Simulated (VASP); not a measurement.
Level of theory: PBE GGA, VASP's PBE PAW potentials (set 64) (plane waves; VASP).

VASP ran on this input.

POSCAR:
```
KCl
3.1849420
  0.0000000000   1.0000000000   1.0000000000
  1.0000000000   0.0000000000   1.0000000000
  1.0000000000   1.0000000000   0.0000000000
K Cl
1 1
Direct
 -0.0049620000   0.0052880000  -0.0011890000
  0.5049620000   0.4947120000   0.5011890000
```

File KPOINTS:
```
Automatic mesh
0
Gamma
7 7 7
0 0 0
```

### INCAR
```
SYSTEM = KCl
PREC = Accurate
ENCUT = 300
EDIFF = 1E-6
NELM = 100
ALGO = Normal
LREAL = .FALSE.
LASPH = .TRUE.
ISMEAR = -1
SIGMA = 0.05
GGA = PE
LWAVE = .FALSE.
LCHARG = .FALSE.
ISIF = 2
```

POTCAR, in this order: K_sv Cl (PBE.64 set). Program: vasp_std.

The resulting files:

OSZICAR:
```
       N       E                     dE             d eps       ncg     rms          rms(c)
DAV:   1     0.757002564139E+02    0.75700E+02   -0.53959E+03  4160   0.777E+02
DAV:   2    -0.312217877970E+01   -0.78822E+02   -0.74682E+02  5704   0.221E+02
DAV:   3    -0.698844111945E+01   -0.38663E+01   -0.38539E+01  5372   0.462E+01
DAV:   4    -0.710956236608E+01   -0.12112E+00   -0.12102E+00  6704   0.758E+00
DAV:   5    -0.711070601854E+01   -0.11437E-02   -0.11436E-02  5464   0.747E-01    0.333E+00
DAV:   6    -0.680989575359E+01    0.30081E+00   -0.55993E-01  4996   0.402E+00    0.274E+00
DAV:   7    -0.679331673300E+01    0.16579E-01   -0.13655E-01  5252   0.217E+00    0.157E+00
DAV:   8    -0.680637164570E+01   -0.13055E-01   -0.20926E-02  5608   0.117E+00    0.179E-01
DAV:   9    -0.680730420955E+01   -0.93256E-03   -0.14123E-03  5452   0.248E-01    0.105E-01
DAV:  10    -0.680801887662E+01   -0.71467E-03   -0.69157E-04  4828   0.198E-01    0.114E-02
DAV:  11    -0.680802947691E+01   -0.10600E-04   -0.19161E-05  6040   0.289E-02    0.520E-03
DAV:  12    -0.680803300376E+01   -0.35268E-05   -0.47841E-06  5068   0.157E-02    0.282E-03
DAV:  13    -0.680803305861E+01   -0.54851E-07   -0.41967E-07  4040   0.527E-03
   1 F= -.68080331E+01 E0= -.68080331E+01  d E =-.965386E-11
```

### OUTCAR
```
------------------------ aborting loop because EDIFF is reached ----------------------------------------
  FORCE on cell =-STRESS in cart. coord.  units (eV):
  Direction    XX          YY          ZZ          XY          YZ          ZX
  --------------------------------------------------------------------------------------
  Total       -0.0642552     -0.0564945     -0.0704220      0.0018906      0.0001472     -0.0001079
  in kB       -1.5932519     -1.4008206     -1.7461610      0.0468798      0.0036512     -0.0026761
  external PRESSURE =      -1.5800778 kB  Pullay stress =       0.0000000 kB
  volume of cell :       64.62
      direct lattice vectors                 reciprocal lattice vectors
     0.000000000  3.184942000  3.184942000    -0.156988730  0.156988730  0.156988730
     3.184942000  0.000000000  3.184942000     0.156988730 -0.156988730  0.156988730
     3.184942000  3.184942000  0.000000000     0.156988730  0.156988730 -0.156988730
  FREE ENERGIE OF THE ION-ELECTRON SYSTEM (eV)
  ---------------------------------------------------
  free  energy   TOTEN  =        -6.8080330586 eV

  energy  without entropy=       -6.8080330586  energy(sigma->0) =       -6.80803306
```
(Selected blocks of OUTCAR.)

At this cut-off the stress carries a Pulay error, which pulls relaxed volumes low.

The structure is a typed KCl crystal (Fm-3m). The cell was not relaxed at this level, atoms are displaced from their ideal sites.
